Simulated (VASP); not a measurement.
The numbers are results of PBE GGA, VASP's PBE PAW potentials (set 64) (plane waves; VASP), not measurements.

VASP ran on this input.

File POSCAR:
```
Be2C
1
    0.0000000000     2.2069779012     2.2069779012
    2.2069779012     0.0000000000     2.2069779012
    2.2069779012     2.2069779012     0.0000000000
Be C
2 1
Direct
  0.2500000000   0.2500000000   0.2500000000
  0.7500000000   0.7500000000   0.7500000000
  0.0000000000   0.0000000000   0.0000000000
```

### INCAR
```
ALGO  =  Normal
EDIFF  =  1E-7
ENCUT  =  520
GGA  =  PE
ISIF  =  2
ISMEAR  =  0
LASPH  =  .TRUE.
LCHARG  =  .FALSE.
LREAL  =  .FALSE.
LWAVE  =  .FALSE.
NELM  =  100
PREC  =  Accurate
SIGMA  =  0.05
SYSTEM  =  Be2C
```

**KPOINTS**
```
kpoints
0
G
 9 9 9
0 0 0
```

POTCAR, in this order: Be C (PBE.64 set). Program: vasp_std.

The run wrote:

### OSZICAR
```
       N       E                     dE             d eps       ncg     rms          rms(c)
DAV:   1     0.385484593394E+01    0.38548E+01   -0.40200E+03   560   0.903E+02
DAV:   2    -0.181126489957E+02   -0.21967E+02   -0.20574E+02   872   0.121E+02
DAV:   3    -0.184569310943E+02   -0.34428E+00   -0.34428E+00   704   0.171E+01
DAV:   4    -0.184585105463E+02   -0.15795E-02   -0.15795E-02   816   0.112E+00
DAV:   5    -0.184585125035E+02   -0.19571E-05   -0.19574E-05   704   0.274E-02    0.517E+00
DAV:   6    -0.174685622790E+02    0.98995E+00   -0.42386E+00   592   0.113E+01    0.202E+00
DAV:   7    -0.174242913162E+02    0.44271E-01   -0.12313E-01   784   0.292E+00    0.121E+00
DAV:   8    -0.174158417003E+02    0.84496E-02   -0.92798E-03   592   0.140E+00    0.154E-01
DAV:   9    -0.174158749669E+02   -0.33267E-04   -0.53375E-05   912   0.694E-02    0.120E-01
DAV:  10    -0.174159260448E+02   -0.51078E-04   -0.16044E-04   624   0.106E-01    0.128E-02
DAV:  11    -0.174159221416E+02    0.39032E-05   -0.48046E-05   656   0.385E-02    0.357E-03
DAV:  12    -0.174159218490E+02    0.29261E-06   -0.18037E-06   688   0.112E-02    0.143E-03
DAV:  13    -0.174159218763E+02   -0.27271E-07   -0.13797E-07   432   0.294E-03
   1 F= -.17415922E+02 E0= -.17415922E+02  d E =-.271082E-14
```

File OUTCAR:
```
------------------------ aborting loop because EDIFF is reached ----------------------------------------
  FORCE on cell =-STRESS in cart. coord.  units (eV):
  Direction    XX          YY          ZZ          XY          YZ          ZX
  --------------------------------------------------------------------------------------
  Total       -1.3886528     -1.3886528     -1.3886528      0.0000000      0.0000000     -0.0000000
  in kB     -103.4856920   -103.4856920   -103.4856920      0.0000000      0.0000000     -0.0000000
  external PRESSURE =    -103.4856920 kB  Pullay stress =       0.0000000 kB
  volume of cell :       21.50
      direct lattice vectors                 reciprocal lattice vectors
     0.000000000  2.206977901  2.206977901    -0.226554149  0.226554149  0.226554149
     2.206977901  0.000000000  2.206977901     0.226554149 -0.226554149  0.226554149
     2.206977901  2.206977901  0.000000000     0.226554149  0.226554149 -0.226554149
  FREE ENERGIE OF THE ION-ELECTRON SYSTEM (eV)
  ---------------------------------------------------
  free  energy   TOTEN  =       -17.4159218763 eV

  energy  without entropy=      -17.4159218763  energy(sigma->0) =      -17.41592188
```
(Selected blocks of OUTCAR.)

The compound is Be2C in the antifluorite structure. This cell is one point of a volume scan, at 1.06 of the reference volume.
